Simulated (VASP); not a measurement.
OSZICAR of a VASP run on Al4Ga4As8 (ordered alloy cell):

File OSZICAR:
```
       N       E                     dE             d eps       ncg     rms          rms(c)
DAV:   1     0.792345872406E+03    0.79235E+03   -0.37099E+04  2356   0.159E+03
DAV:   2     0.637394346264E+02   -0.72861E+03   -0.70773E+03  2610   0.428E+02
DAV:   3    -0.627283970288E+02   -0.12647E+03   -0.12237E+03  2620   0.146E+02
DAV:   4    -0.718159642247E+02   -0.90876E+01   -0.90103E+01  2920   0.403E+01
DAV:   5    -0.720619183406E+02   -0.24595E+00   -0.24491E+00  2950   0.653E+00    0.848E+00
DAV:   6    -0.707501107220E+02    0.13118E+01   -0.25394E+00  3244   0.116E+01    0.481E+00
DAV:   7    -0.705791970131E+02    0.17091E+00   -0.15046E+00  2678   0.401E+00    0.163E+00
DAV:   8    -0.705837842534E+02   -0.45872E-02   -0.18470E-01  2920   0.403E+00    0.330E-01
DAV:   9    -0.705861327793E+02   -0.23485E-02   -0.19718E-02  2658   0.207E+00    0.143E-01
DAV:  10    -0.705870276658E+02   -0.89489E-03   -0.44974E-03  3168   0.660E-01    0.906E-02
DAV:  11    -0.705877358038E+02   -0.70814E-03   -0.19753E-03  2486   0.260E-01    0.238E-02
DAV:  12    -0.705877474604E+02   -0.11657E-04   -0.19184E-04  2974   0.116E-01    0.138E-02
DAV:  13    -0.705877578177E+02   -0.10357E-04   -0.47033E-05  2520   0.117E-01    0.516E-03
DAV:  14    -0.705877602763E+02   -0.24585E-05   -0.15761E-05  3310   0.417E-02    0.203E-03
DAV:  15    -0.705877608653E+02   -0.58906E-06   -0.11228E-06  1648   0.780E-03
   1 F= -.70587761E+02 E0= -.70587761E+02  d E =-.361833E-11
```

Which electronic solver shows in the log?

It is blocked Davidson (ALGO = Normal, or the opening steps of other solvers). The INCAR had ALGO = Normal.

Can the final energy be trusted as converged?

The calculation finished and met its thresholds. It stopped with EDIFF = 1E-6, NELM = 100 (PBE GGA, plane waves, VASP's PBE PAW potentials (set 64)).
